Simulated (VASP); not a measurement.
Calculation: r2SCAN meta-GGA, VASP's PBE PAW potentials (set 64) (plane waves; VASP).

VASP input:

KPOINTS:
```
Automatic mesh
0
Gamma
6 6 6
0 0 0
```

### INCAR
```
# general
SYSTEM  = SiRh
PREC    = Accurate
ENCUT   = 400
LREAL   = .FALSE.
LASPH   = .TRUE.

# electronic loop
EDIFF   = 1E-6
NELM    = 100
ALGO    = Normal
LMAXMIX = 4
LMIXTAU = .TRUE.

# smearing
ISMEAR  = 1
SIGMA   = 0.1

# functional
METAGGA = R2SCAN

# ions
IBRION  = 2
NSW     = 60
ISIF    = 3
EDIFFG  = -0.02

# output
LWAVE   = .FALSE.
LCHARG  = .FALSE.
```

**POSCAR**
```
SiRh
1
    4.6687541443     0.0000000000     0.0000000000
    0.0000000000     4.6687541443    -0.0000000000
    0.0000000000    -0.0000000000     4.6687541443
Si Rh
4 4
Direct
  0.1580616350   0.3419383650   0.6580616350
  0.3419383650   0.6580616350   0.1580616350
  0.6580616350   0.1580616350   0.3419383650
  0.8419383650   0.8419383650   0.8419383650
  0.8468055108   0.6531944892   0.3468055108
  0.6531944892   0.3468055108   0.8468055108
  0.3468055108   0.8468055108   0.6531944892
  0.1531944892   0.1531944892   0.1531944892
```

POTCAR, in this order: Si Rh_pv (PBE.64 set). Program: vasp_std.

Problem. Estimate the energy per atom (σ→0), volume per atom, band gap (on the k-mesh).

Solution. 
```yaml
energy per atom (σ→0): -17.255 eV/atom
band gap (on the k-mesh): none (metal, semimetal or under 0.01 eV)
volume_per_atom: 12.83 Å³/atom
```

OSZICAR:
```
...
DAV:   5    -0.138037765902E+03   -0.16170E-02   -0.78547E-03  2255   0.552E-01    0.115E-01
DAV:   6    -0.138037210830E+03    0.55507E-03   -0.31453E-03  2374   0.291E-01    0.748E-02
DAV:   7    -0.138038447411E+03   -0.12366E-02   -0.13168E-03  2280   0.195E-01    0.150E-02
DAV:   8    -0.138038505574E+03   -0.58163E-04   -0.18007E-04  2255   0.823E-02    0.993E-03
DAV:   9    -0.138038535148E+03   -0.29575E-04   -0.17500E-05  2362   0.272E-02    0.550E-03
DAV:  10    -0.138038536533E+03   -0.13848E-05   -0.19536E-06  1664   0.705E-03    0.171E-03
DAV:  11    -0.138038537126E+03   -0.59323E-06   -0.12808E-06  1155   0.845E-03
   3 F= -.13803854E+03 E0= -.13803838E+03  d E =-.613031E-02
```

The structure comes from a computed database's SiRh entry (P2_13); how it stands against other phases isn't given here. This run relaxes it. Symmetry was kept, so distortions that lower it aren't found. The start is the result of an earlier pass.
